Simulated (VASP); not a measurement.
OSZICAR of a VASP run on TbN (space group Fm-3m):

### OSZICAR
```
       N       E                     dE             d eps       ncg     rms          rms(c)
DAV:   1     0.506330117064E+02    0.50633E+02   -0.68972E+03  2288   0.119E+03
DAV:   2    -0.155350928501E+02   -0.66168E+02   -0.63200E+02  2873   0.265E+02
DAV:   3    -0.191643554218E+02   -0.36293E+01   -0.35647E+01  3073   0.479E+01
DAV:   4    -0.192317088506E+02   -0.67353E-01   -0.67242E-01  2868   0.625E+00
DAV:   5    -0.192328492293E+02   -0.11404E-02   -0.11402E-02  2822   0.686E-01    0.297E+01
DAV:   6    -0.173592440222E+02    0.18736E+01   -0.15862E+01  2693   0.246E+01    0.260E+01
DAV:   7    -0.172067163006E+02    0.15253E+00   -0.12204E+00  2563   0.797E+00    0.174E+01
DAV:   8    -0.172019836236E+02    0.47327E-02   -0.12189E-01  2473   0.356E+00    0.487E+00
DAV:   9    -0.171970809042E+02    0.49027E-02   -0.19561E-02  2672   0.105E+00    0.572E-01
DAV:  10    -0.171972181411E+02   -0.13724E-03   -0.52975E-04  2710   0.255E-01    0.451E-01
DAV:  11    -0.171971490356E+02    0.69105E-04   -0.19613E-04  2659   0.101E-01    0.252E-02
DAV:  12    -0.171971491679E+02   -0.13228E-06   -0.36386E-06  2743   0.227E-02    0.101E-02
DAV:  13    -0.171971487839E+02    0.38396E-06   -0.24356E-07  2347   0.391E-03    0.452E-03
DAV:  14    -0.171971488510E+02   -0.67080E-07   -0.14927E-08  1318   0.140E-03
   1 F= -.17197149E+02 E0= -.17197149E+02  d E =0.000000E+00
```

Task: Which electronic solver shows in the log?

Result: It is blocked Davidson (ALGO = Normal, or the opening steps of other solvers). The INCAR had ALGO = Normal.

Task: Can the final energy be trusted as converged?

Result: The run converged. It stopped with EDIFF = 1E-7, NELM = 100 (PBEsol GGA, plane waves, VASP's PBE PAW potentials (set 64)). The 4f electrons are frozen in the core of the lanthanide potential, so 4f levels, which can set the real gap, and their magnetism are missing.

The structure comes from a measured TbN entry (Fm-3m) of the Crystallography Open Database, whose conditions weren't checked. It was relaxed first.
